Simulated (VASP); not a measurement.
All values below come from PBEsol GGA, VASP's PBE PAW potentials (set 64) (plane waves; VASP 6.6.1).

VASP input:

### POSCAR
```
ZnO
1
    1.5404140589    -2.6680758687     0.0000000000
    1.5404140589     2.6680758687     0.0000000000
    0.0000000000     0.0000000000     4.9719718852
Zn O
2 2
Direct
  0.6666670000   0.3333330000   0.5015473924
  0.3333330000   0.6666670000   0.0015473924
  0.6666670000   0.3333330000   0.8804526076
  0.3333330000   0.6666670000   0.3804526076
```

INCAR:
```
# general
SYSTEM   =  ZnO
PREC     =  Accurate
ENCUT    =  620
LREAL    =  F
LASPH    =  T

# electronic loop
EDIFF    =  1E-6
NELM     =  100
ALGO     =  Normal
LMAXMIX  =  4

# smearing
ISMEAR   =  0
SIGMA    =  0.05

# functional
GGA      =  PS

# ions
IBRION   =  2
NSW      =  40
ISIF     =  3
EDIFFG   =  -0.02
PSTRESS  =  450

# output
LWAVE    =  F
LCHARG   =  F
```

### KPOINTS
```
kpoints
0
Gamma
  8 8 5
0 0 0
```

POTCAR, in this order: Zn O (PBE.64 set). Program: vasp_std.

Energy and stress use the plane-wave basis of the starting cell.

**Question.** What does the run give for the energy per atom (σ→0), volume per atom?

**Answer.** 
```yaml
energy per atom (σ→0): -4.601 eV/atom
volume_per_atom: 9.71 Å^3/atom
```

OSZICAR:
```
...
   3 F= -.74936892E+01 E0= -.74936892E+01  d E =-.100368E+00
       N       E                     dE             d eps       ncg     rms          rms(c)
DAV:   1    -0.184053703642E+02    0.10480E-01   -0.56107E-03  1506   0.158E+00    0.145E-01
DAV:   2    -0.184050222741E+02    0.34809E-03   -0.12209E-03  1508   0.861E-01    0.625E-02
DAV:   3    -0.184049900141E+02    0.32260E-04   -0.34876E-05  1840   0.913E-02    0.316E-02
DAV:   4    -0.184049785245E+02    0.11490E-04   -0.49373E-06  1590   0.661E-02    0.392E-03
DAV:   5    -0.184049789716E+02   -0.44706E-06   -0.63230E-06  1134   0.246E-02
   4 F= -.74937630E+01 E0= -.74937630E+01  d E =-.100442E+00
```

The compound is ZnO in the wurtzite structure. This run relaxes it under an external pressure of 45 GPa, where the stable phase is rocksalt, so the result is for a compressed wurtzite cell that isn't the ground state. The F and E0 values in OSZICAR include the pressure–volume term; the energy per atom doesn't. Symmetry was kept, so distortions that lower it aren't found.
